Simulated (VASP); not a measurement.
Bulk C (diamond) strained as in a (110) film, without vacuum or surfaces: the strain is along [001] in the plane, the other in-plane axis is held fixed, and the normal axis and ions are relaxed with PBEsol. Gaps from PBEsol in VASP (PAW), over mesh and path in the film cell's folded zone.

```json
[
 {"strain (%)": "-1", "gap (eV)": "3.769"},
 {"strain (%)": "+1", "gap (eV)": "3.866"}
]
```

**Question.** Take the line through the two rows and predict the gap at +2 %.

**Answer.** The slope is 0.048 eV per cent, which gives 3.817 + (0.048)(+2) = 3.91 eV. The run gave 3.71 eV, -0.20 eV from the line, so the dependence isn't linear over this range; another valley or band may have taken over.

Runs of the series that failed, ran out of time, didn't relax or are held back are left out.

The compound is C in the diamond structure.
